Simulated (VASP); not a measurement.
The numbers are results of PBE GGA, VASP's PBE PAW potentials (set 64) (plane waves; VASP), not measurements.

VASP ran on this input.

**KPOINTS**
```
Automatic mesh
0
Gamma
4 4 2
0 0 0
```

**INCAR**
```
SYSTEM = PbI2
PREC = Accurate
ENCUT = 300
EDIFF = 1E-6
NELM = 100
ALGO = Normal
LREAL = .FALSE.
LASPH = .TRUE.
ISMEAR = 0
SIGMA = 0.01
GGA = PE
LMAXMIX = 4
LWAVE = .FALSE.
LCHARG = .FALSE.
ISIF = 2
```

POSCAR:
```
PbI2
1
    4.5997740000     0.0000000000     0.0000000000
   -2.2998870000     3.9835220000     0.0000000000
    0.0000000000     0.0000000000     7.2367100000
Pb I
1 2
Direct
  0.0000000000   0.0000000000   0.0000000000
  0.6666670000   0.3333330000   0.7409500000
  0.3333330000   0.6666670000   0.2590500000
```

POTCAR, in this order: Pb_d I (PBE.64 set). Program: vasp_std.

The run wrote:

File OSZICAR:
```
       N       E                     dE             d eps       ncg     rms          rms(c)
DAV:   1     0.179107438550E+03    0.17911E+03   -0.89806E+03   304   0.868E+02
DAV:   2     0.617076663353E+01   -0.17294E+03   -0.16844E+03   362   0.277E+02
DAV:   3    -0.839587811372E+01   -0.14567E+02   -0.14521E+02   350   0.838E+01
DAV:   4    -0.878925503532E+01   -0.39338E+00   -0.39296E+00   394   0.185E+01
DAV:   5    -0.879423464914E+01   -0.49796E-02   -0.49786E-02   352   0.168E+00    0.337E+00
DAV:   6    -0.859332371804E+01    0.20091E+00   -0.51190E-01   374   0.471E+00    0.228E+00
DAV:   7    -0.858765125243E+01    0.56725E-02   -0.19310E-01   334   0.223E+00    0.111E+00
DAV:   8    -0.859049459729E+01   -0.28433E-02   -0.25187E-02   298   0.148E+00    0.223E-01
DAV:   9    -0.859047724123E+01    0.17356E-04   -0.34589E-03   308   0.475E-01    0.994E-02
DAV:  10    -0.859063148025E+01   -0.15424E-03   -0.41651E-04   310   0.156E-01    0.292E-02
DAV:  11    -0.859065364941E+01   -0.22169E-04   -0.53072E-05   328   0.433E-02    0.125E-02
DAV:  12    -0.859065493163E+01   -0.12822E-05   -0.12802E-05   324   0.216E-02    0.458E-03
DAV:  13    -0.859065502319E+01   -0.91560E-07   -0.82611E-07   212   0.557E-03
   1 F= -.85906550E+01 E0= -.85906550E+01  d E =-.403144E-42
```

### OUTCAR
```
------------------------ aborting loop because EDIFF is reached ----------------------------------------
  FORCE on cell =-STRESS in cart. coord.  units (eV):
  Direction    XX          YY          ZZ          XY          YZ          ZX
  --------------------------------------------------------------------------------------
  Total        0.5264339      0.5264341      0.4444057      0.0000000     -0.0000000      0.0000000
  in kB        6.3607678      6.3607706      5.3696414      0.0000000     -0.0000000      0.0000000
  external PRESSURE =       6.0303933 kB  Pullay stress =       0.0000000 kB
  volume of cell :      132.60
      direct lattice vectors                 reciprocal lattice vectors
     4.599774000  0.000000000  0.000000000     0.217401985  0.125517068  0.000000000
    -2.299887000  3.983522000  0.000000000     0.000000000  0.251034135  0.000000000
     0.000000000  0.000000000  7.236710000     0.000000000  0.000000000  0.138184341
  FREE ENERGIE OF THE ION-ELECTRON SYSTEM (eV)
  ---------------------------------------------------
  free  energy   TOTEN  =        -8.5906550232 eV

  energy  without entropy=       -8.5906550232  energy(sigma->0) =       -8.59065502
```
(Selected blocks of OUTCAR.)

OUTCAR:
```
 val. band max:        2.0634817930   @ k =   0.0000   0.0000   0.5000

 cond. band min:       4.3903228284   @ k =   0.0000   0.0000   0.5000


 Fermi energy:         2.1578076987

 k-point     1 :       0.0000    0.0000    0.0000
  band No.  band energies     occupation
      1     -13.9598      2.00000
      2     -13.9598      2.00000
      3     -13.9503      2.00000
      4     -13.9420      2.00000
      5     -13.9420      2.00000
      6      -9.8710      2.00000
      7      -9.2341      2.00000
      8      -4.7056      2.00000
      9       1.0946      2.00000
     10       1.1997      2.00000
     11       1.1997      2.00000
     12       1.3242      2.00000
     13       1.3242      2.00000
     14       1.4118      2.00000
     15       4.6085      0.00000
     16       5.4708      0.00000
     17       5.4708      0.00000
     18       8.3866      0.00000

 k-point     2 :       0.2500   -0.0000    0.0000
  band No.  band energies     occupation
      1     -13.9768      2.00000
      2     -13.9552      2.00000
      3     -13.9474      2.00000
      4     -13.9418      2.00000
      5     -13.9381      2.00000
      6      -9.6290      2.00000
      7      -9.1351      2.00000
      8      -4.8959      2.00000
      9      -0.2557      2.00000
     10       0.3174      2.00000
     11       0.5822      2.00000
     12       1.4003      2.00000
     13       1.4641      2.00000
     14       1.8897      2.00000
     15       4.9751      0.00000
     16       5.7582      0.00000
     17       5.8472      0.00000
     18       8.1087      0.00000

 k-point     3 :       0.5000   -0.0000    0.0000
  band No.  band energies     occupation
      1     -13.9951      2.00000
      2     -13.9542      2.00000
      3     -13.9500      2.00000
      4     -13.9353      2.00000
      5     -13.9302      2.00000
      6      -9.2806      2.00000
      7      -9.1020      2.00000
      8      -5.1893      2.00000
      9      -0.6817      2.00000
...
```

At this cut-off the stress carries a Pulay error, which pulls relaxed volumes low.  Unless said otherwise, spin-orbit coupling is left out, though it shifts the bands of the heavy elements here.

The structure comes from a computed database's PbI2 entry; how it stands against other phases isn't given here. The cell was not relaxed at this level. The k-mesh is coarse (spacing up to 0.43 per Å, 2π included), so the numbers may not be converged in it. The run is one of a series of settings (KPOINTS 4×4×2 Γ-centred mesh against the base run), some of them coarse on purpose.
